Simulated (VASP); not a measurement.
Given:

```xyz
2
Lattice="0.0000 2.7410 2.7410 2.7410 0.0000 2.7410 2.7410 2.7410 0.0000" Properties=species:S:1:pos:R:3 pbc="T T T"
H      0.0000     0.0000     0.0000
Cl     2.7410     2.7410     2.7410
```

Level of theory: r2SCAN meta-GGA, VASP's PBE PAW potentials (set 64) (plane waves; VASP). Numerical set-up: 400 eV cut-off, 8×8×8 Γ-centred mesh, Gaussian smearing of 0.050 eV, potentials H Cl.

Energy and stress use the plane-wave basis of the starting cell.

**Question.** The ions, cell shape and volume are relaxed. Give the cell that the relaxation ends in.

**Answer.** 
```xyz
2
Lattice="0.0000 2.2648 2.2648 2.2648 0.0000 2.2648 2.2648 2.2648 0.0000" Properties=species:S:1:pos:R:3 pbc="T T T"
H      0.0000     0.0000     0.0000
Cl     2.2648     2.2648     2.2648
```
Space group Fm-3m (225), at a tolerance of 0.03 Å.

**Question.** How do energy and volume change from the first to the last step?

**Answer.** The energy (σ→0) changes by -486.9 meV/atom and the volume by -43.6 %, in 8 ionic steps.

The starting cell comes from an HCl entry (Fm-3m) of the Crystallography Open Database, but it isn't a realistic model of solid HCl. The real cubic phase consists of HCl molecules with disordered orientations, while this ordered rock-salt cell puts each H midway between Cl atoms. Symmetry was kept, so molecules can't form, and the run, without spin polarisation, ends in a hypothetical dense metal. Neither the collapse in volume nor the energy change describes real HCl. The k-mesh is coarse (spacing up to 0.30 per Å, 2π included), so the numbers may not be converged in it.
